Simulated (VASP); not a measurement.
Calculation: vdW-DF2, VASP's PBE PAW potentials (set 64) (plane waves; VASP).

Input for VASP

### KPOINTS
```
Automatic mesh
0
Gamma
8 8 6
0 0 0
```

File POSCAR:
```
MnAs
1
    1.9390926406    -3.3586064142     0.0000000000
    1.9390926406     3.3586064142     0.0000000000
   -0.0000000000    -0.0000000000     4.8558448679
Mn As
2 2
Direct
  1.0000000000   0.0000000000   0.5000000000
  1.0000000000   0.0000000000   0.0000000000
  0.3333330000   0.6666670000   0.2500000000
  0.6666670000   0.3333330000   0.7500000000
```

### INCAR
```
GGA = ML
NELM = 100
LREAL = F   ! projection in real space or not
PREC = Accurate
LMAXMIX = 4   ! l cut-off of mixed one-centre charges
ENCUT = 520
ISIF = 3   ! ions, shape and volume
LWAVE = F
IBRION = 2   ! conjugate gradients
ISMEAR = 1   ! Methfessel-Paxton
LUSE_VDW = T
NSW = 60
LASPH = T   ! aspherical one-centre terms
AGGAC = 0.0
ZAB_VDW = -1.8867
LCHARG = F
ALGO = Normal   ! blocked Davidson
SIGMA = 0.1   ! width (eV)
EDIFF = 1E-6   ! SCF stop (eV)
EDIFFG = -0.02   ! ionic stop
SYSTEM = MnAs
```

POTCAR, in this order: Mn_pv As (PBE.64 set). Program: vasp_std.

What VASP printed:

File OUTCAR:
```
 ion  position               nearest neighbor table
   1  0.000  0.000  0.500-   2 2.43   2 2.43   4 2.55   3 2.55   4 2.55   3 2.55   4 2.55   3 2.55
  LATTYP: Found a hexagonal cell.
 ALAT       =     3.8781847963
 C/A-ratio  =     1.2520921831
 Subroutine PRICEL returns:
 Original cell was already a primitive cell.
 Subroutine GETGRP returns: Found 24 space group operations
The static configuration has the point symmetry D_3d.
 The point group associated with its full space group is D_6h.
The dynamic configuration has the point symmetry D_3d.
 Subroutine INISYM returns: Found 24 space group operations
 Subroutine IBZKPT returns following result:
 Found     40 irreducible k-points:

 Following reciprocal coordinates:
            Coordinates               Weight
  0.000000  0.000000  0.000000      1.000000
  0.125000  0.000000  0.000000      6.000000
  0.250000  0.000000  0.000000      6.000000
  0.375000  0.000000  0.000000      6.000000
  0.500000  0.000000  0.000000      3.000000
  0.125000  0.125000  0.000000      6.000000
  0.250000  0.125000  0.000000     12.000000
  0.375000  0.125000  0.000000     12.000000
  0.250000  0.250000  0.000000      6.000000
  0.375000  0.250000  0.000000      6.000000
  0.000000  0.000000  0.166667      2.000000
  0.125000  0.000000  0.166667     12.000000
  0.250000  0.000000  0.166667     12.000000
  0.375000  0.000000  0.166667     12.000000
  0.500000  0.000000  0.166667      6.000000
  0.125000  0.125000  0.166667     12.000000
  0.250000  0.125000  0.166667     24.000000
  0.375000  0.125000  0.166667     24.000000
  0.250000  0.250000  0.166667     12.000000
  0.375000  0.250000  0.166667     12.000000
  0.000000  0.000000  0.333333      2.000000
  0.125000  0.000000  0.333333     12.000000
  0.250000  0.000000  0.333333     12.000000
  0.375000  0.000000  0.333333     12.000000
  0.500000  0.000000  0.333333      6.000000
  0.125000  0.125000  0.333333     12.000000
  0.250000  0.125000  0.333333     24.000000
  0.375000  0.125000  0.333333     24.000000
  0.250000  0.250000  0.333333     12.000000
  0.375000  0.250000  0.333333     12.000000
  0.000000  0.000000  0.500000      1.000000
  0.125000  0.000000  0.500000      6.000000
  0.250000  0.000000  0.500000      6.000000
  0.375000  0.000000  0.500000      6.000000
  0.500000  0.000000  0.500000      3.000000
  0.125000  0.125000  0.500000      6.000000
  0.250000  0.125000  0.500000     12.000000
  0.375000  0.125000  0.500000     12.000000
  0.250000  0.250000  0.500000      6.000000
  0.375000  0.250000  0.500000      6.000000
   k-points           NKPTS =     40   k-points in BZ     NKDIM =     40   number of bands    NBANDS=     22
   number of dos      NEDOS =    301   number of ions     NIONS =      4
   total plane-waves  NPLWV =  32400
   dimension x,y,z NGX =    30 NGY =   30 NGZ =   36
   dimension x,y,z NGXF=    60 NGYF=   60 NGZF=   72
   ions per type =               2   2
   PREC   = accura    normal or accurate (medium, high low for compatibility)
   ISTART =      0    job   : 0-new  1-cont  2-samecut
   ICHARG =      2    charge: 1-file 2-atom 10-const
   ISPIN  =      1    spin polarized calculation?
   LNONCOLLINEAR =      F non collinear calculations
   LSORBIT =      F    spin-orbit coupling
   INIWAV =      1    electr: 0-lowe 1-rand  2-diag
   ENCUT  =  520.0 eV  38.22 Ry    6.18 a.u.   7.21  7.21  9.03*2*pi/ulx,y,z
   NELM   =    100;   NELMIN=  2; NELMDL= -5     # of ELM steps
   EDIFF  = 0.1E-05   stopping-criterion for ELM
   LREAL  =      F    real-space projection
   NLSPLINE    = F    spline interpolate recip. space projectors
...
```

OSZICAR:
```
       N       E                     dE             d eps       ncg     rms          rms(c)
DAV:   1     0.349839072714E+03    0.34984E+03   -0.20602E+04  1888   0.180E+03
DAV:   2     0.614748477005E+01   -0.34369E+03   -0.33743E+03  1778   0.476E+02
DAV:   3    -0.164255122832E+02   -0.22573E+02   -0.22037E+02  2346   0.120E+02
DAV:   4    -0.170971588898E+02   -0.67165E+00   -0.66226E+00  2068   0.176E+01
DAV:   5    -0.171109729859E+02   -0.13814E-01   -0.13812E-01  2076   0.286E+00    0.162E+01
DAV:   6    -0.206470117689E+02   -0.35360E+01   -0.77575E+01  2224   0.740E+01    0.239E+01
DAV:   7    -0.148083785236E+02    0.58386E+01   -0.47508E+01  2206   0.539E+01    0.421E+00
DAV:   8    -0.148127423453E+02   -0.43638E-02   -0.13973E+00  1890   0.830E+00    0.150E+00
DAV:   9    -0.148100426346E+02    0.26997E-02   -0.12218E-01  2324   0.264E+00    0.521E-01
DAV:  10    -0.148120473442E+02   -0.20047E-02   -0.13401E-02  2124   0.102E+00    0.119E-01
DAV:  11    -0.148120719101E+02   -0.24566E-04   -0.11226E-03  2178   0.364E-01    0.506E-02
DAV:  12    -0.148120549042E+02    0.17006E-04   -0.75403E-05  2036   0.789E-02    0.117E-02
DAV:  13    -0.148120529525E+02    0.19518E-05   -0.97807E-06  2234   0.191E-02    0.454E-03
DAV:  14    -0.148120525730E+02    0.37947E-06   -0.82635E-07   928   0.773E-03
   1 F= -.14812053E+02 E0= -.14811475E+02  d E =-.148121E+02
       N       E                     dE             d eps       ncg     rms          rms(c)
DAV:   1    -0.148797198370E+02   -0.67667E-01   -0.10087E+00  1912   0.117E+01    0.248E+00
DAV:   2    -0.149529759726E+02   -0.73256E-01   -0.18971E+00  2206   0.124E+01    0.325E+00
DAV:   3    -0.148146919527E+02    0.13828E+00   -0.84333E-01  2224   0.793E+00    0.416E-01
DAV:   4    -0.148131413669E+02    0.15506E-02   -0.17041E-02  1796   0.974E-01    0.132E-01
DAV:   5    -0.148130227273E+02    0.11864E-03   -0.91165E-04  2362   0.210E-01    0.567E-02
DAV:   6    -0.148130117539E+02    0.10973E-04   -0.11065E-04  1844   0.107E-01    0.991E-03
DAV:   7    -0.148130084288E+02    0.33251E-05   -0.74381E-06  1988   0.247E-02    0.374E-03
DAV:   8    -0.148130073830E+02    0.10458E-05   -0.75989E-07   906   0.708E-03    0.174E-03
DAV:   9    -0.148130071845E+02    0.19853E-06   -0.17623E-07   892   0.410E-03
   2 F= -.14813007E+02 E0= -.14812615E+02  d E =-.954612E-03
       N       E                     dE             d eps       ncg     rms          rms(c)
DAV:   1    -0.148187472457E+02   -0.57399E-02   -0.84568E-02  1906   0.342E+00    0.709E-01
DAV:   2    -0.148243778833E+02   -0.56306E-02   -0.15783E-01  2212   0.357E+00    0.884E-01
DAV:   3    -0.148133258673E+02    0.11052E-01   -0.66181E-02  2224   0.220E+00    0.112E-01
DAV:   4    -0.148132041762E+02    0.12169E-03   -0.12462E-03  1790   0.253E-01    0.337E-02
DAV:   5    -0.148131933820E+02    0.10794E-04   -0.59142E-05  2350   0.562E-02    0.149E-02
DAV:   6    -0.148131910367E+02    0.23453E-05   -0.73141E-06  1744   0.265E-02    0.299E-03
DAV:   7    -0.148131912065E+02   -0.16980E-06   -0.45601E-07   886   0.579E-03
   3 F= -.14813191E+02 E0= -.14812747E+02  d E =-.113863E-02
       N       E                     dE             d eps       ncg     rms          rms(c)
DAV:   1    -0.148183004578E+02   -0.51094E-02   -0.10057E-01  1768   0.302E+00    0.591E-01
DAV:   2    -0.148183153108E+02   -0.14853E-04   -0.67827E-02  2236   0.238E+00    0.598E-01
DAV:   3    -0.148138903609E+02    0.44249E-02   -0.34034E-02  2218   0.160E+00    0.143E-01
DAV:   4    -0.148136138925E+02    0.27647E-03   -0.11449E-03  2174   0.286E-01    0.310E-02
DAV:   5    -0.148135871214E+02    0.26771E-04   -0.69387E-05  1940   0.692E-02    0.107E-02
DAV:   6    -0.148135862511E+02    0.87032E-06   -0.53949E-06  1592   0.224E-02
   4 F= -.14813586E+02 E0= -.14813231E+02  d E =-.395045E-03
```

### OUTCAR
```
------------------------ aborting loop because EDIFF is reached ----------------------------------------
  FORCE on cell =-STRESS in cart. coord.  units (eV):
  Direction    XX          YY          ZZ          XY          YZ          ZX
  --------------------------------------------------------------------------------------
  Total        0.0676156      0.0676156      0.0017389      0.0000000      0.0000000      0.0000000
  in kB        1.7211518      1.7211512      0.0442633      0.0000000      0.0000000      0.0000000
  external PRESSURE =       1.1621888 kB  Pullay stress =       0.0000000 kB
  volume of cell :       62.94
      direct lattice vectors                 reciprocal lattice vectors
     1.940342571 -3.360771356 -0.000000000     0.257686456 -0.148775369 -0.000000000
     1.940342571  3.360771356 -0.000000000     0.257686456  0.148775369  0.000000000
    -0.000000000 -0.000000000  4.826039571     0.000000000 -0.000000000  0.207209242
 POSITION                                       TOTAL-FORCE (eV/Angst)
 -----------------------------------------------------------------------------------
      1.94034      3.36077      2.41302        -0.000000     -0.000000     -0.000000
      1.94034      3.36077     -0.00000         0.000000     -0.000000     -0.000000
      1.94034      1.12026      1.20651        -0.000000      0.000000     -0.000000
      1.94034     -1.12026      3.61953         0.000000     -0.000000      0.000000
 -----------------------------------------------------------------------------------
    total drift:                                0.000000      0.000000      0.000000
  FREE ENERGIE OF THE ION-ELECTRON SYSTEM (eV)
  ---------------------------------------------------
  free  energy   TOTEN  =       -14.8135862511 eV

  energy  without entropy=      -14.8125200431  energy(sigma->0) =      -14.81323085

 reached required accuracy - stopping structural energy minimisation
```
(Selected blocks of OUTCAR.)

CONTCAR:
```
MnAs
   1.00000000000000
     1.9403425711016262   -3.3607713562572399   -0.0000000000000000
     1.9403425711016262    3.3607713562572399   -0.0000000000000000
    -0.0000000000000000   -0.0000000000000000    4.8260395710777191
  Mn              As
     2     2
Direct
     0.0000000000000000    1.0000000000000000    0.5000000000000000
     0.0000000000000000    1.0000000000000000    0.0000000000000000
     0.3333330000000032    0.6666669999999968    0.2500000000000000
     0.6666669999999968    0.3333330000000032    0.7500000000000000
```

The compound is MnAs in the NiAs type structure. This run relaxes it. Symmetry was kept, so distortions that lower it aren't found. The start is the result of an earlier pass. The run is not spin-polarised, so no magnetic state was tried.
